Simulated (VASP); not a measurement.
Input:

```yaml
crystal:
  lattice:
    - [1.60958, -2.78787, 0.00000]
    - [1.60958, 2.78787, 0.00000]
    - [0.00000, 0.00000, 5.23962]
  atoms:
    - { symbol: Ga, position: [0.66667, 0.33333, 0.50004] }
    - { symbol: Ga, position: [0.33333, 0.66667, 0.00004] }
    - { symbol: N, position: [0.66667, 0.33333, 0.87696] }
    - { symbol: N, position: [0.33333, 0.66667, 0.37696] }
```

Method: PBE GGA, VASP's PBE PAW potentials (set 64) (plane waves; VASP 6.6.1). Run with 600 eV cut-off, 8×8×4 Γ-centred mesh, Gaussian smearing of 0.050 eV, potentials Ga_d N.

Each row applies one change to this cell, which was relaxed at other settings and keeps the small stress of the first row; at a fixed cut-off the stress holds a Pulay part, so it need not integrate to ΔE exactly. Stress is in GPa, positive when the cell is compressed.

| change | ΔE (meV/atom) | σxx | σyy | σzz | largest shear component, with its sign (GPa) |
|---|---|---|---|---|---|
| none | 0.0 | -0.08 | -0.08 | 0.17 | 0.00 |
| uniaxial strain of +3.0 % along x with the ions relaxed | 9.9 | -9.11 | -3.14 | -2.07 | 0.00 |
| shear strain γ_xy = -2.0 % | 2.1 | 0.00 | 0.00 | 0.17 | 2.84 |
| uniaxial strain of +4.0 % along y | 19.4 | -3.09 | -12.89 | -1.84 | 0.00 |
| uniaxial strain of -4.0 % along y | (withheld) | (withheld) | (withheld) | (withheld) | (withheld) |
| shear strain γ_xy = +3.0 % with the ions relaxed | (withheld) | (withheld) | (withheld) | (withheld) | (withheld) |
| shear strain γ_xz = -3.0 % with the ions relaxed | 3.0 | -0.22 | -0.06 | 0.24 | 2.68 |

### Question
Some entries are withheld; supply them.

### Answer

- uniaxial strain of -4.0 % along y, ΔE (meV/atom): 24.5
- uniaxial strain of -4.0 % along y, σxx: 4.01
- uniaxial strain of -4.0 % along y, σyy: 17.24
- uniaxial strain of -4.0 % along y, σzz: 2.63
- uniaxial strain of -4.0 % along y, largest shear component, with its sign (GPa): 0.00
- shear strain γ_xy = +3.0 % with the ions relaxed, ΔE (meV/atom): 3.5
- shear strain γ_xy = +3.0 % with the ions relaxed, σxx: -0.18
- shear strain γ_xy = +3.0 % with the ions relaxed, σyy: 0.01
- shear strain γ_xy = +3.0 % with the ions relaxed, σzz: 0.12
- shear strain γ_xy = +3.0 % with the ions relaxed, largest shear component, with its sign (GPa): -3.18

Failed runs are left out, and for metals the shear rows, which the mesh's noise covers.

The compound is GaN in the wurtzite structure.
